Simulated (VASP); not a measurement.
# Na2BrF (P4/mmm) in VASP: G0W0 quasiparticle levels with PBE

Aim: the G0W0 quasiparticle levels of Na2BrF with PBE.

Everything below comes from runs of VASP 6.6.1. Logs are shortened: lines on timing, memory, paths and dates and some standing lists are left out, and cuts for length are marked.

## (1) The cell of the first run

The structure is tetragonal, space group P4/mmm (No. 123). The conventional cell has a = 3.889 Å, b = 3.889 Å, c = 5.431 Å, α = 90.00°, β = 90.00°, γ = 90.00°. Within 3.6 Å of F (site symmetry 4/mmm) lie 6 Na at 2.72 to 2.75 Å. Na (site symmetry 4/mmm) has 2 F at 2.72 Å and 4 Br at 2.75 Å within 3.6 Å. Within 3.6 Å of Na (site symmetry 4/mmm) lie 2 Br at 2.72 Å and 4 F at 2.75 Å. Within 3.6 Å of Br (site symmetry 4/mmm) lie 6 Na at 2.72 to 2.75 Å.

## (2) G0W0 quasiparticle levels, PBE

File POSCAR:

```
Na2BrF
1.0
    3.8886856644      0.0000000000      0.0000000000
    0.0000000000      3.8886856644      0.0000000000
    0.0000000000      0.0000000000      5.4305677961
F Na Br
1 2 1
Direct
    0.0000000000      0.0000000000      0.0000000000
    0.0000000000      0.0000000000      0.5000000000
    0.5000000000      0.5000000000      0.0000000000
    0.5000000000      0.5000000000      0.5000000000
```

File INCAR.step1:

```
SYSTEM = Na2BrF
  ALGO = Normal
  EDIFF = 1E-8
  ENCUT = 500
  GGA = PE
  ISMEAR = 0
  LASPH = .TRUE.
  LCHARG = .FALSE.
  LREAL = .FALSE.
  LWAVE = .TRUE.
  NELM = 60
  PREC = Accurate
  SIGMA = 0.01
```

File INCAR.step2:

```
SYSTEM = Na2BrF
  ALGO = Exact
  EDIFF = 1E-8
  ENCUT = 500
  GGA = PE
  ISMEAR = 0
  ISTART = 1
  LASPH = .TRUE.
  LCHARG = .FALSE.
  LOPTICS = .TRUE.
  LREAL = .FALSE.
  LWAVE = .TRUE.
  NBANDS = 324
  NELM = 1
  PREC = Accurate
  SIGMA = 0.01
```

File INCAR.step3:

```
SYSTEM = Na2BrF
  ALGO = EVGW0
  EDIFF = 1E-8
  ENCUT = 500
  ENCUTGW = 140.0
  GGA = PE
  ISMEAR = 0
  ISTART = 1
  LASPH = .TRUE.
  LCHARG = .FALSE.
  LREAL = .FALSE.
  LWAVE = .FALSE.
  NBANDS = 324
  NBANDSGW = 24
  NELMGW = 1
  NOMEGA = 96
  OMEGAMAX = 30
  PREC = Accurate
  PRECFOCK = Fast
  SIGMA = 0.01
```

File KPOINTS:

```
k-points
0
G
  4 4 2
  0 0 0
```

Potentials or basis: VASP PAW PBE potentials, release 64 (F_GW, Na_sv_GW, Br_GW).

The run is started by

```
> cat potpaw_PBE.64/F_GW/POTCAR potpaw_PBE.64/Na_sv_GW/POTCAR potpaw_PBE.64/Br_GW/POTCAR > POTCAR
> cp INCAR.step1 INCAR
> mpirun -np 1 vasp_std > vasp.out
> cp INCAR.step2 INCAR
> mpirun -np 1 vasp_std > vasp.out
> cp INCAR.step3 INCAR
> mpirun -np 1 vasp_std > vasp.out
```

OUTCAR:

```text
SYSTEM = Na2BrF
   EDIFF = 1E-8
   ENCUT = 500
   ENCUTGW = 140.0
   GGA = PE
   ISMEAR = 0
   ISTART = 1
   LASPH = .TRUE.
   LREAL = .FALSE.
   NELMGW = 1
   PREC = Accurate
   PRECFOCK = Fast

 ion  position               nearest neighbor table
   1  0.000  0.000  0.000-
   2  0.000  0.000  0.500-   4 2.75   4 2.75   4 2.75   4 2.75
   3  0.500  0.500  0.000-   4 2.72   4 2.72
   4  0.500  0.500  0.500-   3 2.72   3 2.72   2 2.75   2 2.75   2 2.75   2 2.75

  LATTYP: Found a simple tetragonal cell.
 ALAT       =     3.8886856644
 C/A-ratio  =     1.3965046972

  Lattice vectors:

 A1 = (   3.8886856644,   0.0000000000,   0.0000000000)
 A2 = (   0.0000000000,   3.8886856644,   0.0000000000)
 A3 = (   0.0000000000,   0.0000000000,   5.4305677961)

Analysis of symmetry for initial positions (statically):
=====================================================================
 Subroutine PRICEL returns:
 Original cell was already a primitive cell.

 Routine SETGRP: Setting up the symmetry group for a
 simple tetragonal supercell.

 Subroutine GETGRP returns: Found 16 space group operations
 (whereof 16 operations were pure point group operations)
 out of a pool of 16 trial point group operations.

The static configuration has the point symmetry D_4h.

Analysis of symmetry for dynamics (positions and initial velocities):
=====================================================================
 Subroutine PRICEL returns:
 Original cell was already a primitive cell.

 Routine SETGRP: Setting up the symmetry group for a
 simple tetragonal supercell.

 Subroutine GETGRP returns: Found 16 space group operations
 (whereof 16 operations were pure point group operations)
 out of a pool of 16 trial point group operations.

The dynamic configuration has the point symmetry D_4h.

 Subroutine INISYM returns: Found 16 space group operations
 (whereof 16 operations are pure point group operations),
 and found     1 'primitive' translations

----------------------------------------------------------------------------------------

                                     Primitive cell

  volume of cell :      82.1204

  direct lattice vectors                    reciprocal lattice vectors
     3.888685664  0.000000000  0.000000000     0.257156296  0.000000000  0.000000000
     0.000000000  3.888685664  0.000000000     0.000000000  0.257156296  0.000000000
     0.000000000  0.000000000  5.430567796     0.000000000  0.000000000  0.184142807

  length of vectors
     3.888685664  3.888685664  5.430567796     0.257156296  0.257156296  0.184142807

  position of ions in fractional coordinates (direct lattice)
     0.000000000  0.000000000  0.000000000
     0.000000000  0.000000000  0.500000000
     0.500000000  0.500000000  0.000000000
     0.500000000  0.500000000  0.500000000

  ion indices of the primitive-cell ions
   primitive index   ion index
                 1           1
                 2           2
                 3           3
                 4           4

----------------------------------------------------------------------------------------

 KPOINTS: k-points

Automatic generation of k-mesh.
 Grid dimensions read from file:
 generate k-points for:    4    4    2

 Generating k-lattice:

  Cartesian coordinates                     Fractional coordinates (reciprocal lattice)
     0.064289074  0.000000000  0.000000000     0.250000000  0.000000000  0.000000000
     0.000000000  0.064289074  0.000000000     0.000000000  0.250000000  0.000000000
     0.000000000  0.000000000  0.092071404     0.000000000  0.000000000  0.500000000

  Length of vectors
     0.064289074  0.064289074  0.092071404

  Shift w.r.t. Gamma in fractional coordinates (k-lattice)
     0.000000000  0.000000000  0.000000000

 Subroutine IBZKPT returns following result:
 ===========================================

 Found     12 irreducible k-points:

 Following reciprocal coordinates:
            Coordinates               Weight
  0.000000  0.000000  0.000000      1.000000
  0.250000  0.000000  0.000000      4.000000
  0.500000  0.000000  0.000000      2.000000
  0.250000  0.250000  0.000000      4.000000
  0.500000  0.250000  0.000000      4.000000
  0.500000  0.500000  0.000000      1.000000
  0.000000  0.000000  0.500000      1.000000
  0.250000  0.000000  0.500000      4.000000
  0.500000  0.000000  0.500000      2.000000
  0.250000  0.250000  0.500000      4.000000
  0.500000  0.250000  0.500000      4.000000
  0.500000  0.500000  0.500000      1.000000
   k-points           NKPTS =     12   k-points in BZ     NKDIM =     32   number of bands    NBANDS=    324
   number of dos      NEDOS =    301   number of ions     NIONS =      4
   total plane-waves  NPLWV =  31360
   dimension x,y,z NGX =    28 NGY =   28 NGZ =   40
   dimension x,y,z NGXF=    56 NGYF=   56 NGZF=   80
   ions per type =               1   2   1
   NGX,Y,Z   is equivalent  to a cutoff of  11.97, 11.97, 12.25 a.u.
   NGXF,Y,Z  is equivalent  to a cutoff of  23.94, 23.94, 24.49 a.u.
 SYSTEM =  Na2BrF
   PREC   = accura    normal or accurate (medium, high low for compatibility)
   ISTART =      1    job   : 0-new  1-cont  2-samecut
   ICHARG =      0    charge: 1-file 2-atom 10-const
   ISPIN  =      1    spin polarized calculation?
   LNONCOLLINEAR =      F non collinear calculations
   LSORBIT =      F    spin-orbit coupling
   LASPH  =      T    aspherical Exc in radial PAW
   ENCUT  =  500.0 eV  36.75 Ry    6.06 a.u.   7.09  7.09  9.90*2*pi/ulx,y,z
   NELM   =     60;   NELMIN=  2; NELMDL=  0     # of ELM steps
   EDIFF  = 0.1E-07   stopping-criterion for ELM
   LREAL  =      F    real-space projection
   EDIFFG = 0.1E-06   stopping-criterion for IOM
   NSW    =      0    number of steps for IOM
   IBRION =     -1    ionic relax: 0-MD 1-quasi-New 2-CG
   NFREE  =      0    steps in history (QN), initial steepest desc. (CG)
   ISIF   =      0    stress and relaxation
   ISYM   =      3    0-nonsym 1-usesym 2-fastsym
   POTIM  = 0.5000    time-step for ionic-motion
   TEBEG  =    0.0;   TEEND  =   0.0 temperature during run
   PSTRESS=    0.0 pullay stress
   NELECT =      32.0000    total number of electrons
   NUPDOWN=      -1.0000    fix difference up-down
   EMIN   =  10.00;   EMAX   =-10.00  energy-range for DOS
   EFERMI =   0.00;   METHOD = LEGACY
   ISMEAR =     0;   SIGMA  =   0.01  broadening in eV -4-tet -1-fermi 0-gaus
   EFERMI_NEDOS =   21; number of points for ismear=-14 and -15
   IALGO  =     38    algorithm
   IMIX   =      4    mixing-type and parameters
     AMIX     =   0.40;   BMIX     =  1.00
     AMIX_MAG =   1.60;   BMIX_MAG =  1.00
  volume/ion in A,a.u.               =      20.53       138.54
  Fermi-wavevector in a.u.,A,eV,Ry     =   1.195752  2.259644 19.453927  1.429823
  Thomas-Fermi vector in A             =   2.331710
   LORBIT       =      0    0 simple, 1 ext, 2 COOP (PROOUT), +10 PAW based schemes
   GGA     = PE    functional components
   LHFCALC =     T    Hartree Fock is set to
   PRECFOCK=fast      Normal, Fast or Accurate (Low or Medium for compatibility)
   ENCUT4O =  -1.0   cutoff for four orbital integrals eV
   NKREDX  =     1    reduce k-point grid by
   NKREDY  =     1    reduce k-point grid by
   NKREDZ  =     1    reduce k-point grid by
   AEXX    =    1.0000 exact exchange contribution
   HFSCREEN=    0.0000 screening length (either q_TF or 0.3 A-1)
   HFSCREENC=   0.0000 screening length for correlation (either q_TF or 0.3 A-1)
   ENCUTFOCK=  -1.0 apply spherical cutoff to Coloumb kernel
   IVDW    =     0    specifies the selected vdW correction
   LEPSILON=     F    determine dielectric tensor
   LRPA    =     F    only Hartree local field effects (RPA)
   LRPAFORCE           =     F    calculate RPA forces
   ENCUTGW             = 140.0    cutoff for response function in eV
   ENCUTGWSOFT         = 112.0    soft cutoff for Coulomb kernel in GW response function in eV
   ENCUTLF             =  -1.0    cutoff for local field effects
   NELMGW              =     1    number of iterations in solving QP/BSE equation
   NELMHF              =     1    number of iterations in the inner HF iteration
   NKREDLFX            =     1    NKREDLFY  =   1   NKREDLFZ  =   1
 non-spin polarized calculation
 Gauss-broadening in eV      SIGMA  =   0.01
  energy-cutoff  :      500.00
  volume of cell :       82.12
 maximum number of plane-waves:      2096
  NGX = 16; NGY = 16; NGZ = 24
   NGX = 15   NGY = 15   NGZ = 19
 maximum number of plane-waves:       319

 QP shifts <psi_nk| G(iteration)W_0 |psi_nk>: iteration 1
 for sc-GW calculations column KS-energies equals QP-energies in previous step
 and V_xc(KS)=  KS-energies - (<T + V_ion + V_H > + <T+V_H+V_ion>^1  + <V_x>^1)

 k-point   1 :       0.0000    0.0000    0.0000
  band No.  KS-energies  QP-energies   sigma(KS)   V_xc(KS)     V^pw_x(r,r')   Z            occupation Imag(sigma)

      1     -50.2922     -59.3851     -41.1657     -29.2759     -49.1395       0.7648       2.0000       0.2887
      2     -50.2504     -59.6400     -41.4484     -29.2768     -49.1323       0.7714       2.0000       0.2375
      3     -22.2581     -27.9775     -35.4021     -28.2806     -41.3238       0.8031       2.0000       0.0823
      4     -22.2581     -27.9775     -35.4021     -28.2806     -41.3238       0.8031       2.0000       0.0823
      5     -22.2410     -28.1625     -35.5962     -28.2323     -41.2790       0.8041       2.0000       0.0766
      6     -22.1985     -27.9942     -35.5088     -28.3238     -41.3589       0.8066       2.0000       0.0726
[... 16 lines left out ...]
     23      12.3635      13.1276      -4.9030      -5.8181      -1.6023       0.8350       0.0000      -0.1302
     24      12.5901      13.9428      -7.9423      -9.5969      -4.1549       0.8175       0.0000      -0.1158

 k-point   2 :       0.2500    0.0000    0.0000
  band No.  KS-energies  QP-energies   sigma(KS)   V_xc(KS)     V^pw_x(r,r')   Z            occupation Imag(sigma)

      1     -50.2920     -59.4127     -41.1659     -29.2765     -49.1400       0.7671       2.0000       0.2888
      2     -50.2503     -59.6685     -41.4488     -29.2772     -49.1326       0.7738       2.0000       0.2374
      3     -22.2723     -27.9738     -35.3318     -28.2232     -41.2605       0.8021       2.0000       0.0950
      4     -22.2560     -27.9802     -35.4075     -28.2881     -41.3307       0.8040       2.0000       0.0815
      5     -22.2379     -28.1858     -35.6209     -28.2455     -41.2948       0.8064       2.0000       0.0760
      6     -22.2000     -27.9808     -35.4898     -28.3160     -41.3492       0.8058       2.0000       0.0729
[... 16 lines left out ...]
     23      10.9561      12.1153      -6.9922      -8.3987      -3.5341       0.8242       0.0000      -0.1208
     24      11.1477      12.2734      -6.7063      -8.0649      -3.2248       0.8286       0.0000      -0.0985

 k-point   3 :       0.5000    0.0000    0.0000
  band No.  KS-energies  QP-energies   sigma(KS)   V_xc(KS)     V^pw_x(r,r')   Z            occupation Imag(sigma)

      1     -50.2918     -59.4286     -41.1658     -29.2771     -49.1403       0.7685       2.0000       0.2889
      2     -50.2501     -59.6862     -41.4489     -29.2775     -49.1326       0.7753       2.0000       0.2374
      3     -22.2863     -27.9652     -35.2624     -28.1666     -41.1978       0.8003       2.0000       0.1076
      4     -22.2540     -27.9837     -35.4122     -28.2957     -41.3372       0.8051       2.0000       0.0807
      5     -22.2345     -28.2092     -35.6534     -28.2611     -41.3134       0.8082       2.0000       0.0754
      6     -22.2021     -27.9390     -35.4611     -28.3056     -41.3349       0.8017       2.0000       0.0734
[... 218 lines left out ...]
      1     -50.2916     -59.4494     -41.1661     -29.2776     -49.1407       0.7703       2.0000       0.2886
      2     -50.2500     -59.7064     -41.4491     -29.2779     -49.1331       0.7770       2.0000       0.2376
      3     -22.2861     -27.9937     -35.2919     -28.1601     -41.1930       0.8003       2.0000       0.1034
      4     -22.2638     -27.9816     -35.3816     -28.2631     -41.3030       0.8032       2.0000       0.0826
      5     -22.2332     -28.1885     -35.6243     -28.2728     -41.3206       0.8101       2.0000       0.0806
      6     -22.2162     -27.9647     -35.3915     -28.2081     -41.2447       0.8003       2.0000       0.0798
[... 16 lines left out ...]
     23      10.7907      11.7899      -7.2326      -8.4622      -3.6342       0.8127       0.0000      -0.1247
     24      11.6880      12.7707      -6.8691      -8.1922      -3.3506       0.8183       0.0000      -0.1467

 k-point  12 :       0.5000    0.5000    0.5000
  band No.  KS-energies  QP-energies   sigma(KS)   V_xc(KS)     V^pw_x(r,r')   Z            occupation Imag(sigma)

      1     -50.2913     -59.4640     -41.1661     -29.2781     -49.1407       0.7716       2.0000       0.2885
      2     -50.2498     -59.7223     -41.4490     -29.2783     -49.1331       0.7783       2.0000       0.2376
      3     -22.2736     -27.9739     -35.3504     -28.2307     -41.2683       0.8006       2.0000       0.0844
      4     -22.2736     -27.9739     -35.3504     -28.2307     -41.2683       0.8006       2.0000       0.0844
      5     -22.2387     -28.1886     -35.6118     -28.2362     -41.2824       0.8067       2.0000       0.0882
      6     -22.2085     -27.9315     -35.4055     -28.2639     -41.2977       0.8014       2.0000       0.0767
[... 16 lines left out ...]
     23      10.9319      11.8138      -6.6350      -7.7186      -3.0163       0.8139       0.0000      -0.1264
     24      10.9319      11.8138      -6.6350      -7.7186      -3.0163       0.8139       0.0000      -0.1264
```

Run time: 16 min. Hardware: 1 thread of AMD EPYC 7R13 (Zen 3), shared host; peak memory 1.3 GiB.

Results:

- Quasiparticle gap: 7.61 eV
- Least direct quasiparticle gap: 7.61 eV
- Band gap of the starting levels on the mesh: 4.63 eV
- Least direct gap of the starting levels on the mesh: 4.63 eV

Caveat: the k points lie up to 0.58 Å⁻¹ apart; bands, screening cutoff and mesh are small and nothing is extrapolated, so the quasiparticle values aren't converged.
